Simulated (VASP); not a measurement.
# BW (Fm-3m) in VASP: relaxation of cell and atoms with r2SCAN

Aim: the relaxation of cell and atoms of BW with r2SCAN.

Everything below comes from runs of VASP 6.6.1. Logs are shortened: lines on timing, memory, paths and dates and some standing lists are left out, and cuts for length are marked.

### 1 The cell of the first run

The structure is cubic, space group Fm-3m (No. 225). The conventional cell has a = 4.375 Å, b = 4.375 Å, c = 4.375 Å, α = 90.00°, β = 90.00°, γ = 90.00°. B (site symmetry m-3m) has 6 W at 2.19 Å within 2.9 Å. Within 2.9 Å of W (site symmetry m-3m) lie 6 B at 2.19 Å.

### 2 Relaxation of cell and atoms, r2SCAN

The input, POSCAR:

```
BW
1.0
    0.0000000000      2.1874591916      2.1874591916
    2.1874591916      0.0000000000      2.1874591916
    2.1874591916      2.1874591916      0.0000000000
B W
1 1
Direct
    0.0000000000      0.0000000000      0.0000000000
    0.5000000000      0.5000000000      0.5000000000
```

The input, INCAR.step1:

```
SYSTEM = BW
  ALGO = Normal
  EDIFF = 1E-5
  EDIFFG = -0.005
  ENCUT = 550
  GGA = PE
  GGA_COMPAT = .FALSE.
  IBRION = 2
  ISIF = 3
  ISMEAR = 0
  LASPH = .TRUE.
  LCHARG = .FALSE.
  LREAL = .FALSE.
  LWAVE = .TRUE.
  NELM = 120
  NELMIN = 4
  NSW = 100
  PREC = Accurate
  SIGMA = 0.1
```

The input, INCAR.step2:

```
SYSTEM = BW
  ALGO = Normal
  EDIFF = 1E-7
  EDIFFG = -0.04
  ENCUT = 550
  GGA_COMPAT = .FALSE.
  IBRION = 2
  ISIF = 3
  ISMEAR = 0
  ISTART = 1
  LASPH = .TRUE.
  LCHARG = .FALSE.
  LMIXTAU = .TRUE.
  LREAL = .FALSE.
  LWAVE = .FALSE.
  METAGGA = R2SCAN
  NELM = 120
  NELMIN = 4
  NSW = 90
  PREC = Accurate
  SIGMA = 0.1
```

The input, KPOINTS:

```
k-points
0
G
  6 6 6
  0 0 0
```

Potentials or basis: VASP PAW PBE potentials, release 64 (B, W_sv).

Command:

```console
$ cat potpaw_PBE.64/B/POTCAR potpaw_PBE.64/W_sv/POTCAR > POTCAR
$ cp INCAR.step1 INCAR
$ mpirun -np 1 vasp_std > vasp.out
$ cp INCAR.step2 INCAR
$ mpirun -np 1 vasp_std > vasp.out
```

OUTCAR:

```text
SYSTEM = BW
   EDIFF = 1E-7
   EDIFFG = -0.04
   ENCUT = 550
   IBRION = 2
   ISIF = 3
   ISMEAR = 0
   ISTART = 1
   LASPH = .TRUE.
   LREAL = .FALSE.
   METAGGA = R2SCAN
   NELM = 120
   NELMIN = 4
   NSW = 90
   PREC = Accurate

 ion  position               nearest neighbor table
   1  0.000  0.000  0.000-   2 2.19   2 2.19   2 2.19   2 2.19   2 2.19   2 2.19
   2  0.500  0.500  0.500-   1 2.19   1 2.19   1 2.19   1 2.19   1 2.19   1 2.19

  LATTYP: Found a face centered cubic cell.
 ALAT       =     4.3749183832

  Lattice vectors:

 A1 = (   0.0000000000,   2.1874591916,   2.1874591916)
 A2 = (   2.1874591916,   0.0000000000,   2.1874591916)
 A3 = (   2.1874591916,   2.1874591916,   0.0000000000)

Analysis of symmetry for initial positions (statically):
=====================================================================
 Subroutine PRICEL returns:
 Original cell was already a primitive cell.

 Routine SETGRP: Setting up the symmetry group for a
 face centered cubic supercell.

 Subroutine GETGRP returns: Found 48 space group operations
 (whereof 48 operations were pure point group operations)
 out of a pool of 48 trial point group operations.

The static configuration has the point symmetry O_h .

Analysis of symmetry for dynamics (positions and initial velocities):
=====================================================================
 Subroutine PRICEL returns:
 Original cell was already a primitive cell.

 Routine SETGRP: Setting up the symmetry group for a
 face centered cubic supercell.

 Subroutine GETGRP returns: Found 48 space group operations
 (whereof 48 operations were pure point group operations)
 out of a pool of 48 trial point group operations.

The dynamic configuration has the point symmetry O_h .

 Subroutine INISYM returns: Found 48 space group operations
 (whereof 48 operations are pure point group operations),
 and found     1 'primitive' translations

----------------------------------------------------------------------------------------

                                     Primitive cell

  volume of cell :      20.9339

  direct lattice vectors                    reciprocal lattice vectors
     0.000000000  2.187459192  2.187459192    -0.228575693  0.228575693  0.228575693
     2.187459192  0.000000000  2.187459192     0.228575693 -0.228575693  0.228575693
     2.187459192  2.187459192  0.000000000     0.228575693  0.228575693 -0.228575693

  length of vectors
     3.093534456  3.093534456  3.093534456     0.395904713  0.395904713  0.395904713

  position of ions in fractional coordinates (direct lattice)
     0.000000000  0.000000000  0.000000000
     0.500000000  0.500000000  0.500000000
[... 84 lines left out ...]
   EFERMI_NEDOS =   21; number of points for ismear=-14 and -15
   IALGO  =     38    algorithm
   IMIX   =      4    mixing-type and parameters
     AMIX     =   0.40;   BMIX     =  1.00
     AMIX_MAG =   1.60;   BMIX_MAG =  1.00
  volume/ion in A,a.u.               =      10.47        70.63
  Fermi-wavevector in a.u.,A,eV,Ry     =   1.527359  2.886290 31.740026  2.332826
  Thomas-Fermi vector in A             =   2.635266
   LORBIT       =      0    0 simple, 1 ext, 2 COOP (PROOUT), +10 PAW based schemes
   METAGGA = R2SCAN    functional components
   LHFCALC =     F    Hartree Fock is set to
   AEXX    =    0.0000 exact exchange contribution
   IVDW    =     0    specifies the selected vdW correction
   LEPSILON=     F    determine dielectric tensor
   LRPA    =     F    only Hartree local field effects (RPA)
 conjugate gradient relaxation of ions
 non-spin polarized calculation
 Gauss-broadening in eV      SIGMA  =   0.10
  energy-cutoff  :      550.00
  volume of cell :       20.93
 maximum number of plane-waves:       624
   NGX = 11   NGY = 11   NGZ = 11

--------------------------------------- Ionic step        1  -------------------------------------------

 number of electron      17.0000000 magnetization

 Free energy of the ion-electron system (eV)
  ---------------------------------------------------
  ext. energy  EPLUGINS =         0.00000000
  ---------------------------------------------------
  free energy    TOTEN  =       -58.89330056 eV

  energy without entropy =      -58.88628111  energy(sigma->0) =      -58.88979084

------------------------ aborting loop because EDIFF is reached ----------------------------------------

  FORCE on cell =-STRESS in cart. coord.  units (eV):
  Direction    XX          YY          ZZ          XY          YZ          ZX
  --------------------------------------------------------------------------------------
  -------------------------------------------------------------------------------------
  Total        2.5714483      2.5714483      2.5714483      0.0000000      0.0000000      0.0000000
  in kB      196.8060752    196.8060752    196.8060752      0.0000000      0.0000000      0.0000000
  external PRESSURE =     196.8060752 kB  Pullay stress =       0.0000000 kB
[... 23 lines left out ...]
--------------------------------------- Ionic step        2  -------------------------------------------

 number of electron      17.0000003 magnetization

 E-fermi :   9.2545     XC(G=0): -13.7199

 val. band max:        9.2447784399   @ k =   0.5000   0.3333   0.1667
 cond. band min:       9.2953032984   @ k =   0.5000   0.5000   0.0000
 fundamental gap:      0.0505248585
 Fermi energy:         9.2544891320

 k-point     1 :       0.0000    0.0000    0.0000
  band No.  band energies     occupation
      1     -67.7065      2.00000
      2     -31.0701      2.00000
      3     -31.0701      2.00000
      4     -31.0701      2.00000
      5      -3.2936      2.00000
      6       7.4723      2.00000
      7       7.4723      2.00000
      8       7.4723      2.00000
      9       8.6836      2.00000
     10       8.6836      2.00000
     11      11.5943      0.00000
     12      11.5943      0.00000
[... 294 lines left out ...]
--------------------------------------- Ionic step        4  -------------------------------------------

 number of electron      17.0000002 magnetization

 Free energy of the ion-electron system (eV)
  ---------------------------------------------------
  ext. energy  EPLUGINS =         0.00000000
  ---------------------------------------------------
  free energy    TOTEN  =       -58.96265695 eV

  energy without entropy =      -58.95536758  energy(sigma->0) =      -58.95901227

 E-fermi :  10.8614     XC(G=0): -14.4748

 val. band max:       10.8472411099   @ k =   0.5000   0.3333   0.1667
 cond. band min:      10.9234759796   @ k =   0.5000   0.5000   0.0000
 fundamental gap:      0.0762348697
 Fermi energy:        10.8613893810

 k-point     1 :       0.0000    0.0000    0.0000
  band No.  band energies     occupation
      1     -65.9039      2.00000
      2     -29.2707      2.00000
      3     -29.2707      2.00000
      4     -29.2707      2.00000
      5      -2.6134      2.00000
      6       8.7493      2.00000
      7       8.7493      2.00000
      8       8.7493      2.00000
      9      10.2950      2.00000
     10      10.2950      2.00000
     11      13.2504      0.00000
     12      13.2504      0.00000
[... 252 lines left out ...]
  FREE ENERGIE OF THE ION-ELECTRON SYSTEM (eV)
  ---------------------------------------------------
  free  energy   TOTEN  =       -58.9626569499 eV

  energy  without entropy=      -58.9553675836  energy(sigma->0) =      -58.95901227

 reached required accuracy - stopping structural energy minimisation
```

OUTCAR.step1:

```text
SYSTEM = BW
   EDIFF = 1E-5
   EDIFFG = -0.005
   ENCUT = 550
   GGA = PE
   IBRION = 2
   ISIF = 3
   ISMEAR = 0
   LASPH = .TRUE.
   LREAL = .FALSE.
   NELM = 120
   NELMIN = 4
   NSW = 100
[... 663 lines left out ...]
      1     -64.0481      2.00000
      2     -28.0761      2.00000
      3     -28.0761      2.00000
      4     -28.0761      2.00000
      5      -1.8906      2.00000
      6       8.7047      2.00000
      7       8.7047      2.00000
      8       8.7047      2.00000
      9      10.3073      2.00000
     10      10.3073      2.00000
     11      12.9727      0.00000
     12      12.9727      0.00000
[... 252 lines left out ...]
  FREE ENERGIE OF THE ION-ELECTRON SYSTEM (eV)
  ---------------------------------------------------
  free  energy   TOTEN  =       -19.9550760053 eV

  energy  without entropy=      -19.9478135262  energy(sigma->0) =      -19.95144477

 reached required accuracy - stopping structural energy minimisation
```

OSZICAR.step1:

```text
N       E                     dE             d eps       ncg     rms          rms(c)
DAV:   1     0.122988938596E+03    0.12299E+03   -0.11078E+04   384   0.161E+03
DAV:   2    -0.190505344982E+02   -0.14204E+03   -0.13730E+03   400   0.398E+02
DAV:   3    -0.227914922670E+02   -0.37410E+01   -0.36732E+01   508   0.593E+01
DAV:   4    -0.228279213212E+02   -0.36429E-01   -0.36363E-01   400   0.588E+00
[... 48 lines left out ...]
       N       E                     dE             d eps       ncg     rms          rms(c)
DAV:   1    -0.199553827260E+02   -0.33929E-03   -0.65462E-03   392   0.123E+00    0.229E-01
DAV:   2    -0.199551051976E+02    0.27753E-03   -0.85451E-04   392   0.343E-01    0.325E-02
DAV:   3    -0.199550823358E+02    0.22862E-04   -0.36817E-05   376   0.653E-02    0.200E-02
DAV:   4    -0.199550760053E+02    0.63305E-05   -0.12453E-05   208   0.397E-02
   7 F= -.19955076E+02 E0= -.19951445E+02  d E =-.242106E-04
```

Wall time 90 s (1 thread of Intel Xeon 8481C, shared host); peak memory 0.16 GiB.

What came out:

```
Free energy                           : -58.9627 eV
Relaxed volume                        : 11.06 Å³/atom
Relaxed cell                          : a = 3.151 Å, b = 3.151 Å, c = 3.151 Å, α = 60.00°, β = 60.00°, γ = 60.00°
Space group after relaxing (to 0.1 Å) : Fm-3m (No. 225)
Energy gained by relaxing             : 34.7 meV/atom
Ionic steps                           : 4
Pressure after relaxing               : -0.1 GPa
Band gap on the k mesh                : zero (an odd number of electrons rules out a gap without spin polarisation)
```

Step by step:
```tsv
step	energy change (eV)	largest force (eV/Å)	pressure (GPa)	volume (Å³)
1	0.0000	0.0000	19.68	20.93
2	0.2467	0.0000	-30.70	25.08
3	-0.0692	0.0000	-0.77	22.17
4	-0.0694	0.0000	-0.05	22.12
```

Final structure:
```xyz
2
Lattice="0.0000 2.2281 2.2281 2.2281 0.0000 2.2281 2.2281 2.2281 0.0000" Properties=species:S:1:pos:R:3 pbc="T T T"
B     0.0000    0.0000    0.0000
W     2.2281    2.2281    2.2281
```

Caveat: the k points lie up to 0.41 Å⁻¹ apart in the final cell, too coarse for converged energies and pressures of a metal; the PAW data sets were made with another functional, which shifts forces and pressure a little; spin-orbit coupling is left out, which moves the levels of the heavy elements; an odd number of electrons without spin polarisation forces a metal; a magnetic or distorted state may lie lower.

The gap in the log of VASP goes by the Fermi energy; the results here count the filled bands.